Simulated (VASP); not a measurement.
# CaAu2 (Fm-3m) in VASP: single point with PBE

Aim: the single point of CaAu2 with PBE.

Everything below comes from runs of VASP 6.6.1. Logs are shortened: lines on timing, memory, paths and dates and some standing lists are left out, and cuts for length are marked.

### 1 The cell of the first run

The structure is cubic, space group Fm-3m (No. 225). Conventional cell: a = 6.221 Å, b = 6.221 Å, c = 6.221 Å, α = 90.00°, β = 90.00°, γ = 90.00°. Within 3.6 Å of Ca (site symmetry m-3m) lie 8 Au at 2.69 Å. Au (site symmetry -43m) has 4 Ca at 2.69 Å and 6 Au at 3.11 Å within 3.6 Å.

### 2 Single point, PBE

Contents of INCAR:

```
PREC = Accurate ; ENCUT = 500
EDIFF = 1E-6 ; ISMEAR = -1
SIGMA = 0.1 ; LREAL = F
LASPH = T ; NELM = 120
ALGO = Normal ; ISIF = 2
LWAVE = F ; LCHARG = F
GGA = PE ; NBANDS = 23
GGA_COMPAT = F
```

Contents of KPOINTS:

```
Automatic mesh
0
Gamma
  9 9 9
```

Contents of POSCAR:

```
CaAu2
1.0
    0.0000000000      3.1107250000      3.1107250000
    3.1107250000      0.0000000000      3.1107250000
    3.1107250000      3.1107250000      0.0000000000
Ca Au
1 2
Direct
    0.0000000000      0.0000000000      0.0000000000
    0.2500000000      0.2500000000      0.2500000000
    0.7500000000      0.7500000000      0.7500000000
```

Potentials or basis: VASP PAW PBE potentials, release 64 (Ca_sv, Au).

On the command line:

```bash
$ cat potpaw_PBE.64/Ca_sv/POTCAR potpaw_PBE.64/Au/POTCAR > POTCAR
$ mpirun -np 1 vasp_std > vasp.out
```

OUTCAR:

```text
PREC = Accurate
   ENCUT = 500
   EDIFF = 1E-6
   ISMEAR = -1
   LREAL = F
   LASPH = T
   NELM = 120
   ISIF = 2
   GGA = PE

 ion  position               nearest neighbor table
   1  0.000  0.000  0.000-   3 2.69   3 2.69   3 2.69   2 2.69   2 2.69   2 2.69   3 2.69   2 2.69

   2  0.250  0.250  0.250-   1 2.69   1 2.69   1 2.69   1 2.69   3 3.11   3 3.11   3 3.11   3 3.11
                             3 3.11   3 3.11
   3  0.750  0.750  0.750-   1 2.69   1 2.69   1 2.69   1 2.69   2 3.11   2 3.11   2 3.11   2 3.11
                             2 3.11   2 3.11

  LATTYP: Found a face centered cubic cell.
 ALAT       =     6.2214500000

  Lattice vectors:

 A1 = (   0.0000000000,   3.1107250000,   3.1107250000)
 A2 = (   3.1107250000,   0.0000000000,   3.1107250000)
 A3 = (   3.1107250000,   3.1107250000,   0.0000000000)

Analysis of symmetry for initial positions (statically):
=====================================================================
 Subroutine PRICEL returns:
 Original cell was already a primitive cell.

 Routine SETGRP: Setting up the symmetry group for a
 face centered cubic supercell.

 Subroutine GETGRP returns: Found 48 space group operations
 (whereof 48 operations were pure point group operations)
 out of a pool of 48 trial point group operations.

The static configuration has the point symmetry O_h .

Analysis of symmetry for dynamics (positions and initial velocities):
=====================================================================
 Subroutine PRICEL returns:
 Original cell was already a primitive cell.

 Routine SETGRP: Setting up the symmetry group for a
 face centered cubic supercell.

 Subroutine GETGRP returns: Found 48 space group operations
 (whereof 48 operations were pure point group operations)
 out of a pool of 48 trial point group operations.

The dynamic configuration has the point symmetry O_h .

 Subroutine INISYM returns: Found 48 space group operations
 (whereof 48 operations are pure point group operations),
 and found     1 'primitive' translations

----------------------------------------------------------------------------------------

                                     Primitive cell

  volume of cell :      60.2025

  direct lattice vectors                    reciprocal lattice vectors
[... 84 lines left out ...]
   LNONCOLLINEAR =      F non collinear calculations
   LSORBIT =      F    spin-orbit coupling
   LASPH  =      T    aspherical Exc in radial PAW
   ENCUT  =  500.0 eV  36.75 Ry    6.06 a.u.   8.02  8.02  8.02*2*pi/ulx,y,z
   NELM   =    120;   NELMIN=  2; NELMDL= -5     # of ELM steps
   EDIFF  = 0.1E-05   stopping-criterion for ELM
   LREAL  =      F    real-space projection
   EDIFFG = 0.1E-04   stopping-criterion for IOM
   NSW    =      0    number of steps for IOM
   IBRION =     -1    ionic relax: 0-MD 1-quasi-New 2-CG
   NFREE  =      0    steps in history (QN), initial steepest desc. (CG)
   ISIF   =      2    stress and relaxation
   ISYM   =      2    0-nonsym 1-usesym 2-fastsym
   POTIM  = 0.5000    time-step for ionic-motion
   TEBEG  =    0.0;   TEEND  =   0.0 temperature during run
   PSTRESS=    0.0 pullay stress
   NELECT =      32.0000    total number of electrons
   NUPDOWN=      -1.0000    fix difference up-down
   EMIN   =  10.00;   EMAX   =-10.00  energy-range for DOS
   EFERMI =   0.00;   METHOD = LEGACY
   ISMEAR =    -1;   SIGMA  =   0.10  broadening in eV -4-tet -1-fermi 0-gaus
   EFERMI_NEDOS =   21; number of points for ismear=-14 and -15
   IALGO  =     38    algorithm
   IMIX   =      4    mixing-type and parameters
     AMIX     =   0.40;   BMIX     =  1.00
     AMIX_MAG =   1.60;   BMIX_MAG =  1.00
  volume/ion in A,a.u.               =      20.07       135.42
  Fermi-wavevector in a.u.,A,eV,Ry     =   1.326131  2.506025 23.927537  1.758624
  Thomas-Fermi vector in A             =   2.455541
   LORBIT       =      0    0 simple, 1 ext, 2 COOP (PROOUT), +10 PAW based schemes
   GGA     = PE    functional components
   LHFCALC =     F    Hartree Fock is set to
   AEXX    =    0.0000 exact exchange contribution
   IVDW    =     0    specifies the selected vdW correction
   LEPSILON=     F    determine dielectric tensor
   LRPA    =     F    only Hartree local field effects (RPA)
 non-spin polarized calculation
  energy-cutoff  :      500.00
  volume of cell :       60.20
 maximum number of plane-waves:      1544
   NGX = 17   NGY = 17   NGZ = 17

 number of electron      31.9999996 magnetization

 Free energy of the ion-electron system (eV)
  ---------------------------------------------------
  ext. energy  EPLUGINS =         0.00000000
  ---------------------------------------------------
  free energy    TOTEN  =        -8.46047567 eV

  energy without entropy =       -8.43792696  energy(sigma->0) =       -8.44920131

 E-fermi :   6.5694     XC(G=0): -11.0934

 val. band max:        6.5290323285   @ k =  -0.3333   0.3333   0.0000
 cond. band min:       6.5844240843   @ k =   0.2222   0.1111   0.0000
 fundamental gap:      0.0553917558
 Fermi energy:         6.5694326773

 k-point     1 :       0.0000    0.0000    0.0000
  band No.  band energies     occupation
      1     -33.1605      2.00000
      2     -14.3891      2.00000
      3     -14.3891      2.00000
      4     -14.3891      2.00000
      5      -0.7360      2.00000
      6       0.7722      2.00000
[... 613 lines left out ...]
     22      11.9575      0.00000
     23      12.9841      0.00000

 [... further k-points ...]

------------------------ aborting loop because EDIFF is reached ----------------------------------------

  FORCE on cell =-STRESS in cart. coord.  units (eV):
  Direction    XX          YY          ZZ          XY          YZ          ZX
  --------------------------------------------------------------------------------------
  -------------------------------------------------------------------------------------
  Total        9.0616072      9.0616072      9.0616072      0.0000000      0.0000000     -0.0000000
  in kB      241.1576055    241.1576055    241.1576055      0.0000000      0.0000000     -0.0000000
  external PRESSURE =     241.1576055 kB  Pullay stress =       0.0000000 kB

 VOLUME and BASIS-vectors are now :
 -----------------------------------------------------------------------------
  energy-cutoff  :      500.00
  volume of cell :       60.20
      direct lattice vectors                 reciprocal lattice vectors
     0.000000000  3.110725000  3.110725000    -0.160734234  0.160734234  0.160734234
     3.110725000  0.000000000  3.110725000     0.160734234 -0.160734234  0.160734234
     3.110725000  3.110725000  0.000000000     0.160734234  0.160734234 -0.160734234

 POSITION                                       TOTAL-FORCE (eV/Angst)
 -----------------------------------------------------------------------------------
      0.00000      0.00000      0.00000        -0.000000      0.000000     -0.000000
      1.55536      1.55536      1.55536        -0.000000     -0.000000     -0.000000
      4.66609      4.66609      4.66609         0.000000      0.000000      0.000000
 -----------------------------------------------------------------------------------
    total drift:                                0.000000     -0.000000      0.000000

  FREE ENERGIE OF THE ION-ELECTRON SYSTEM (eV)
  ---------------------------------------------------
  free  energy   TOTEN  =        -8.4604756705 eV

  energy  without entropy=       -8.4379269584  energy(sigma->0) =       -8.44920131
```

OSZICAR:

```text
N       E                     dE             d eps       ncg     rms          rms(c)
DAV:   1     0.231077418368E+03    0.23108E+03   -0.15904E+04  1610   0.133E+03
DAV:   2    -0.264279211428E+01   -0.23372E+03   -0.22005E+03  1863   0.325E+02
DAV:   3    -0.976075289527E+01   -0.71180E+01   -0.69907E+01  2195   0.542E+01
DAV:   4    -0.100020537308E+02   -0.24130E+00   -0.24073E+00  2167   0.774E+00
DAV:   5    -0.100054426444E+02   -0.33889E-02   -0.33888E-02  2072   0.974E-01    0.840E+00
DAV:   6    -0.852020343410E+01    0.14852E+01   -0.53837E+00  1834   0.196E+01    0.498E+00
DAV:   7    -0.848308756463E+01    0.37116E-01   -0.34202E-01  1821   0.434E+00    0.267E+00
DAV:   8    -0.846112173422E+01    0.21966E-01   -0.32185E-02  1813   0.150E+00    0.272E-01
DAV:   9    -0.846035455943E+01    0.76717E-03   -0.47795E-03  2222   0.515E-01    0.789E-02
DAV:  10    -0.846045799477E+01   -0.10344E-03   -0.17759E-04  1879   0.100E-01    0.151E-02
DAV:  11    -0.846047659907E+01   -0.18604E-04   -0.18045E-05  1852   0.260E-02    0.672E-03
DAV:  12    -0.846047567055E+01    0.92852E-06   -0.33746E-06  1798   0.147E-02
   1 F= -.84604757E+01 E0= -.84492013E+01  d E =-.225487E-01
```

stdout:

```text
POSCAR found type information on POSCAR CaAu
 POSCAR found :  2 types and       3 ions
 scaLAPACK will be used
 LDA part: xc-table for (Slater+PW92), standard interpolation
 POSCAR, INCAR and KPOINTS ok, starting setup
 FFT: planning ... GRIDC
 FFT: planning ... GRID_SOFT
 FFT: planning ... GRID
 WAVECAR not read
 entering main loop
```

It took 37 s on 1 thread of Intel Xeon 8481C, shared host; peak memory 0.2 GiB.

Results:

```yaml
Free_energy: -8.4605 eV
Pressure: 24.1 GPa
Band_gap_on_the_k_mesh: zero (bands 16 and 17 overlap by 2.11 eV)
```

Caveat: the cell stands under pressure; spin-orbit coupling is left out, which moves the levels of the heavy elements.

The gap in the log of VASP goes by the Fermi energy; the results here count the filled bands.